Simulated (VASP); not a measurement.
Data:

```xyz
4
Lattice="1.6623 -5.1282 0.0000 1.6623 5.1282 0.0000 0.0000 0.0000 4.4101" Properties=species:S:1:pos:R:3 pbc="T T T"
P      1.6623     4.0851     4.0546
P      1.6623     1.0431     1.8496
P      1.6623    -1.0431     2.5605
P      1.6862    -4.0851     0.3555
```

The numbers are results of PBE GGA, VASP's PBE PAW potentials (set 64) (plane waves; VASP 6.6.1), not measurements. Settings: 400 eV cut-off, 6×6×5 Γ-centred mesh, Gaussian smearing of 0.050 eV, potentials P.

**Question.** Which forces act on the atoms, in eV/Å?

**Answer.** 
| atom | Fx | Fy | Fz |
|---|---|---|---|
| P1 | 0.024 | -0.385 | -0.168 |
| P2 | 0.211 | 0.385 | -0.160 |
| P3 | 0.018 | -0.386 | 0.168 |
| P4 | -0.254 | 0.386 | 0.159 |

**Question.** Give the stress tensor in GPa (positive for a compressed cell).

**Answer.** 
```
 1.05  -0.18   0.58
-0.18   6.13   0.00
 0.58   0.00   0.87
```
The pressure is its mean diagonal, 2.68 GPa.

The compound is P in the black structure. The cell was not relaxed at this level, atoms are displaced from their ideal sites. The k-mesh is coarse (spacing up to 0.33 per Å, 2π included), so the numbers may not be converged in it.
